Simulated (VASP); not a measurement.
# CdAs2C (P3m1) in VASP: further runs

One crystal, CdAs2C, is run at these levels: HSE06, r2SCAN; tasks: single point.

Everything below comes from runs of VASP 6.6.1. Logs are shortened: lines on timing, memory, paths and dates and some standing lists are left out, and cuts for length are marked.

### Step 1. The structure

The structure is trigonal, space group P3m1 (No. 156). The conventional cell has a = 3.035 Å, b = 3.035 Å, c = 9.248 Å, α = 90.00°, β = 90.00°, γ = 120.00°. Around Cd (site symmetry 3m) lie 6 Cd at 3.03 Å and 1 As at 3.09 Å. Around C (site symmetry 3m) lie 4 As at 1.98 Å. Around As (site symmetry 3m) lie 3 C at 1.98 Å. Around As (site symmetry 3m) lie 1 C at 1.98 Å.

The cell was built by a generator and needn't be a form met in nature.

### Step 2. Single point, HSE06

POSCAR

```
CdAs2C
1.0
    3.0347231250      0.0000000000      0.0000000000
   -1.5173615625      2.6281473197      0.0000000000
    0.0000000000      0.0000000000      9.2478951924
Cd C As
1 1 2
Direct
    0.3333333333      0.6666666667      0.0836712379
    0.6666666667      0.3333333333      0.5175188555
    0.3333333333      0.6666666667      0.4176921165
    0.6666666667      0.3333333333      0.7311177900
```

INCAR.step1

```
PREC = Accurate ; ENCUT = 520
EDIFF = 1E-5 ; ISMEAR = -1
SIGMA = 0.02 ; LREAL = F
LASPH = T ; NELM = 100
ALGO = Normal ; ISIF = 2
LWAVE = T ; LCHARG = F
GGA = PE ; NBANDS = 21
```

INCAR.step2

```
PREC = Accurate ; ENCUT = 520
EDIFF = 1E-6 ; ISMEAR = -1
SIGMA = 0.02 ; LREAL = F
LASPH = T ; NELM = 100
ALGO = Normal ; ISIF = 2
LWAVE = F ; LCHARG = F
GGA = PE ; LHFCALC = T
HFSCREEN = 0.2079 ; PRECFOCK = Normal
ISTART = 1 ; NBANDS = 21
```

KPOINTS

```
regular mesh
0
Gamma
  6 6 2
```

Potentials or basis: VASP PAW PBE potentials, release 64 (Cd, C, As).

Run with:

```console
> cat potpaw_PBE.64/Cd/POTCAR potpaw_PBE.64/C/POTCAR potpaw_PBE.64/As/POTCAR > POTCAR
> cp INCAR.step1 INCAR
> mpirun -np 1 vasp_std > vasp.out
> cp INCAR.step2 INCAR
> mpirun -np 1 vasp_std > vasp.out
```

OUTCAR:

```text
PREC = Accurate
   ENCUT = 520
   EDIFF = 1E-6
   ISMEAR = -1
   LREAL = F
   LASPH = T
   NELM = 100
   ISIF = 2
   GGA = PE
   LHFCALC = T
   HFSCREEN = 0.2079
   PRECFOCK = Normal
   ISTART = 1

 ion  position               nearest neighbor table
   1  0.333  0.667  0.084-   3 3.09
   2  0.667  0.333  0.518-   4 1.98   3 1.98   3 1.98   3 1.98
   3  0.333  0.667  0.418-   2 1.98   2 1.98   2 1.98   1 3.09
   4  0.667  0.333  0.731-   2 1.98

  LATTYP: Found a hexagonal cell.
 ALAT       =     3.0347231250
 C/A-ratio  =     3.0473604383

  Lattice vectors:

 A1 = (   3.0347231250,   0.0000000000,   0.0000000000)
 A2 = (  -1.5173615625,   2.6281473197,   0.0000000000)
 A3 = (   0.0000000000,   0.0000000000,   9.2478951924)

Analysis of symmetry for initial positions (statically):
=====================================================================
 Subroutine PRICEL returns:
 Original cell was already a primitive cell.

 Routine SETGRP: Setting up the symmetry group for a
 hexagonal supercell.

 Subroutine GETGRP returns: Found  6 space group operations
 (whereof  6 operations were pure point group operations)
 out of a pool of 24 trial point group operations.

The static configuration has the point symmetry C_3v.

Analysis of symmetry for dynamics (positions and initial velocities):
=====================================================================
 Subroutine PRICEL returns:
 Original cell was already a primitive cell.

 Routine SETGRP: Setting up the symmetry group for a
 hexagonal supercell.

 Subroutine GETGRP returns: Found  6 space group operations
 (whereof  6 operations were pure point group operations)
 out of a pool of 24 trial point group operations.

The dynamic configuration has the point symmetry C_3v.

 Subroutine INISYM returns: Found  6 space group operations
 (whereof  6 operations are pure point group operations),
 and found     1 'primitive' translations

----------------------------------------------------------------------------------------

                                     Primitive cell

  volume of cell :      73.7584

  direct lattice vectors                    reciprocal lattice vectors
     3.034723125  0.000000000  0.000000000     0.329519353  0.190248087  0.000000000
    -1.517361563  2.628147320  0.000000000     0.000000000  0.380496174  0.000000000
     0.000000000  0.000000000  9.247895192     0.000000000  0.000000000  0.108132713

  length of vectors
     3.034723125  3.034723125  9.247895192     0.380496174  0.380496174  0.108132713

  position of ions in fractional coordinates (direct lattice)
     0.333333333  0.666666667  0.083671238
     0.666666667  0.333333333  0.517518856
     0.333333333  0.666666667  0.417692116
     0.666666667  0.333333333  0.731117790

  ion indices of the primitive-cell ions
   primitive index   ion index
                 1           1
                 2           2
                 3           3
                 4           4

----------------------------------------------------------------------------------------

 KPOINTS: regular mesh

Automatic generation of k-mesh.
 Grid dimensions read from file:
 generate k-points for:    6    6    2

 Generating k-lattice:

  Cartesian coordinates                     Fractional coordinates (reciprocal lattice)
     0.054919892  0.031708015  0.000000000     0.166666667  0.000000000  0.000000000
     0.000000000  0.063416029  0.000000000     0.000000000  0.166666667  0.000000000
     0.000000000  0.000000000  0.054066357     0.000000000  0.000000000  0.500000000

  Length of vectors
     0.063416029  0.063416029  0.054066357

  Shift w.r.t. Gamma in fractional coordinates (k-lattice)
     0.000000000  0.000000000  0.000000000

 Subroutine IBZKPT returns following result:
 ===========================================

 Found     14 irreducible k-points:

 Following reciprocal coordinates:
            Coordinates               Weight
  0.000000  0.000000  0.000000      1.000000
  0.166667  0.000000  0.000000      6.000000
  0.333333 -0.000000  0.000000      6.000000
  0.500000  0.000000  0.000000      3.000000
  0.166667  0.166667  0.000000      6.000000
  0.333333  0.166667  0.000000     12.000000
  0.333333  0.333333  0.000000      2.000000
  0.000000  0.000000  0.500000      1.000000
  0.166667  0.000000  0.500000      6.000000
  0.333333 -0.000000  0.500000      6.000000
  0.500000  0.000000  0.500000      3.000000
  0.166667  0.166667  0.500000      6.000000
  0.333333  0.166667  0.500000     12.000000
  0.333333  0.333333  0.500000      2.000000
   k-points           NKPTS =     14   k-points in BZ     NKDIM =     72   number of bands    NBANDS=     21
   number of dos      NEDOS =    301   number of ions     NIONS =      4
   total plane-waves  NPLWV =  40320
   dimension x,y,z NGX =    24 NGY =   24 NGZ =   70
   dimension x,y,z NGXF=    48 NGYF=   48 NGZF=  140
   ions per type =               1   1   2
   NGX,Y,Z   is equivalent  to a cutoff of  13.15, 13.15, 12.58 a.u.
   NGXF,Y,Z  is equivalent  to a cutoff of  26.30, 26.30, 25.17 a.u.
 SYSTEM =  unknown system
   PREC   = accura    normal or accurate (medium, high low for compatibility)
   ISTART =      1    job   : 0-new  1-cont  2-samecut
   ICHARG =      0    charge: 1-file 2-atom 10-const
   ISPIN  =      1    spin polarized calculation?
   LNONCOLLINEAR =      F non collinear calculations
   LSORBIT =      F    spin-orbit coupling
   LASPH  =      T    aspherical Exc in radial PAW
   ENCUT  =  520.0 eV  38.22 Ry    6.18 a.u.   5.64  5.64 17.19*2*pi/ulx,y,z
   NELM   =    100;   NELMIN=  2; NELMDL=  0     # of ELM steps
   EDIFF  = 0.1E-05   stopping-criterion for ELM
   LREAL  =      F    real-space projection
   EDIFFG = 0.1E-04   stopping-criterion for IOM
   NSW    =      0    number of steps for IOM
   IBRION =     -1    ionic relax: 0-MD 1-quasi-New 2-CG
   NFREE  =      0    steps in history (QN), initial steepest desc. (CG)
   ISIF   =      2    stress and relaxation
   ISYM   =      3    0-nonsym 1-usesym 2-fastsym
   POTIM  = 0.5000    time-step for ionic-motion
   TEBEG  =    0.0;   TEEND  =   0.0 temperature during run
   PSTRESS=    0.0 pullay stress
   NELECT =      26.0000    total number of electrons
   NUPDOWN=      -1.0000    fix difference up-down
   EMIN   =  10.00;   EMAX   =-10.00  energy-range for DOS
   EFERMI =   0.00;   METHOD = LEGACY
   ISMEAR =    -1;   SIGMA  =   0.02  broadening in eV -4-tet -1-fermi 0-gaus
   EFERMI_NEDOS =   21; number of points for ismear=-14 and -15
   IALGO  =     38    algorithm
   IMIX   =      1    mixing-type and parameters
     AMIX     =   0.40;   BMIX     =  1.00
     AMIX_MAG =   1.60;   BMIX_MAG =  1.00
  volume/ion in A,a.u.               =      18.44       124.44
  Fermi-wavevector in a.u.,A,eV,Ry     =   1.156455  2.185383 18.196269  1.337388
  Thomas-Fermi vector in A             =   2.293075
   LORBIT       =      0    0 simple, 1 ext, 2 COOP (PROOUT), +10 PAW based schemes
   GGA     = PE    functional components
   LHFCALC =     T    Hartree Fock is set to
   PRECFOCK=normal    Normal, Fast or Accurate (Low or Medium for compatibility)
   ENCUT4O =  -1.0   cutoff for four orbital integrals eV
   NKREDX  =     1    reduce k-point grid by
   NKREDY  =     1    reduce k-point grid by
   NKREDZ  =     1    reduce k-point grid by
   AEXX    =    0.2500 exact exchange contribution
   HFSCREEN=    0.2079 screening length (either q_TF or 0.3 A-1)
   HFSCREENC=   0.2079 screening length for correlation (either q_TF or 0.3 A-1)
   ENCUTFOCK=  -1.0 apply spherical cutoff to Coloumb kernel
   IVDW    =     0    specifies the selected vdW correction
   LEPSILON=     F    determine dielectric tensor
   LRPA    =     F    only Hartree local field effects (RPA)
 non-spin polarized calculation
  energy-cutoff  :      520.00
  volume of cell :       73.76
 maximum number of plane-waves:      2014
 NGX is ok and might be reduce to    24
  NGX = 18; NGY = 18; NGZ = 54

 number of electron      25.9999998 magnetization

 Free energy of the ion-electron system (eV)
  ---------------------------------------------------
  ext. energy  EPLUGINS =         0.00000000
  ---------------------------------------------------
  free energy    TOTEN  =       -20.65914128 eV

  energy without entropy =      -20.65217827  energy(sigma->0) =      -20.65565978

 E-fermi :   4.3608     XC(G=0):  -8.5264

 val. band max:        4.3259803634   @ k =   0.3333   0.1667   0.5000
 cond. band min:       4.3763128235   @ k =   0.3333   0.1667   0.0000
 fundamental gap:      0.0503324602
 Fermi energy:         4.3608347097

 k-point     1 :       0.0000    0.0000    0.0000
  band No.  band energies     occupation
      1     -15.2268      2.00000
      2     -10.4378      2.00000
      3      -6.2987      2.00000
      4      -5.7894      2.00000
      5      -5.7894      2.00000
      6      -5.2638      2.00000
[... 13 lines left out ...]
     20      15.3649      0.00000
     21      16.7895      0.00000

 k-point     2 :       0.1667    0.0000    0.0000
  band No.  band energies     occupation
      1     -14.6589      2.00000
      2      -9.8932      2.00000
      3      -6.1405      2.00000
      4      -5.8470      2.00000
      5      -5.5650      2.00000
      6      -5.4609      2.00000
[... 13 lines left out ...]
     20      14.3401      0.00000
     21      15.0140      0.00000

 k-point     3 :       0.3333   -0.0000    0.0000
  band No.  band energies     occupation
      1     -13.0234      2.00000
      2      -8.4960      2.00000
      3      -6.2737      2.00000
      4      -5.8389      2.00000
      5      -5.6921      2.00000
      6      -5.3705      2.00000
[... 13 lines left out ...]
     20      11.5115      0.00000
     21      13.4781      0.00000
[... 217 lines left out ...]
 k-point    13 :       0.3333    0.1667    0.5000
  band No.  band energies     occupation
      1     -11.5706      2.00000
      2      -8.0974      2.00000
      3      -6.3045      2.00000
      4      -6.1036      2.00000
      5      -5.8853      2.00000
      6      -5.5038      2.00000
[... 13 lines left out ...]
     20      11.9771      0.00000
     21      12.6463      0.00000

 k-point    14 :       0.3333    0.3333    0.5000
  band No.  band energies     occupation
      1     -10.2207      2.00000
      2      -8.6772      2.00000
      3      -5.8908      2.00000
      4      -5.7495      2.00000
      5      -5.7370      2.00000
      6      -5.5756      2.00000
[... 13 lines left out ...]
     20      11.9021      0.00000
     21      13.1940      0.00000

------------------------ aborting loop because EDIFF is reached ----------------------------------------

  FORCE on cell =-STRESS in cart. coord.  units (eV):
  Direction    XX          YY          ZZ          XY          YZ          ZX
  --------------------------------------------------------------------------------------
  -------------------------------------------------------------------------------------
  Total        0.0609582      0.0609582     -0.1684534      0.0000000      0.0000000      0.0000000
  in kB        1.3241317      1.3241317     -3.6591379      0.0000000      0.0000000      0.0000000
  external PRESSURE =      -0.3369581 kB  Pullay stress =       0.0000000 kB

 VOLUME and BASIS-vectors are now :
 -----------------------------------------------------------------------------
  energy-cutoff  :      520.00
  volume of cell :       73.76
      direct lattice vectors                 reciprocal lattice vectors
     3.034723125  0.000000000  0.000000000     0.329519353  0.190248087  0.000000000
    -1.517361563  2.628147320  0.000000000     0.000000000  0.380496174  0.000000000
     0.000000000  0.000000000  9.247895192     0.000000000  0.000000000  0.108132713

 POSITION                                       TOTAL-FORCE (eV/Angst)
 -----------------------------------------------------------------------------------
     -0.00000      1.75210      0.77378        -0.000000     -0.000000      0.022716
      1.51736      0.87605      4.78596         0.000000      0.000000     -0.023731
     -0.00000      1.75210      3.86277         0.000000     -0.000000      0.183468
      1.51736      0.87605      6.76130        -0.000000     -0.000000     -0.182452
 -----------------------------------------------------------------------------------
    total drift:                                0.000000      0.000000      0.000667

  FREE ENERGIE OF THE ION-ELECTRON SYSTEM (eV)
  ---------------------------------------------------
  free  energy   TOTEN  =       -20.6591412792 eV

  energy  without entropy=      -20.6521782717  energy(sigma->0) =      -20.65565978
```

Wall time 66 min (1 thread of Intel Xeon Platinum 8175M at 2.50GHz (Skylake/Cascade Lake), shared host); peak memory 0.33 GiB.

Results:

```
Free energy            : -20.6591 eV
Pressure               : 0.0 GPa
Largest force          : 0.183 eV/Å
Band gap on the k mesh : none (metal or under the smearing width)
```

Forces in eV/Å, atoms in the order of the input:
```
Cd   0.000  0.000  0.023
C    0.000  0.000 -0.024
As   0.000  0.000  0.183
As   0.000  0.000 -0.182
```

Caveat: the k mesh is coarse (spacing up to 0.40 Å⁻¹), so the values aren't converged, least of all with exact exchange; the PAW data sets were made with another functional, which shifts forces and pressure a little.

(Continued in part 2 of 2.)
